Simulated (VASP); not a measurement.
Here is the system:

```
CELL_PARAMETERS angstrom
      3.83305     0.00000     0.00000
      0.00000     5.42075     0.00000
      0.00000     0.00000    26.69754
ATOMIC_POSITIONS crystal
  K  0.00000 0.00000 0.32286
  K  0.50000 0.50000 0.38958
  K  0.00000 0.00000 0.46457
  K  0.50000 0.50000 0.53543
  K  0.00000 0.00000 0.61042
  K  0.50000 0.50000 0.67714
  F  0.50000 0.00000 0.38892
  F  0.00000 0.50000 0.32364
  F  0.50000 0.00000 0.53521
  F  0.00000 0.50000 0.46479
  F  0.50000 0.00000 0.67636
  F  0.00000 0.50000 0.61108
```

Computed with PBE GGA, VASP's PBE PAW potentials (set 64) (plane waves; VASP 6.6.1). Numerical set-up: PREC = Normal, 450 eV cut-off, 5×4×1 Γ-centred mesh, Gaussian smearing of 0.050 eV, potentials K_sv F.

### Question
Predict the energy per atom (σ→0), band gap (on the k-mesh) with the smallest direct gap where there is one.

### Answer

The band gap (on the k-mesh) is 4.63 eV and the smallest direct gap (on the k-mesh) comes out as 4.63 eV. The energy per atom (σ→0) is -4.067 eV/atom.

The cell is a thin slab with vacuum, built from KF (rock salt): (110) face.
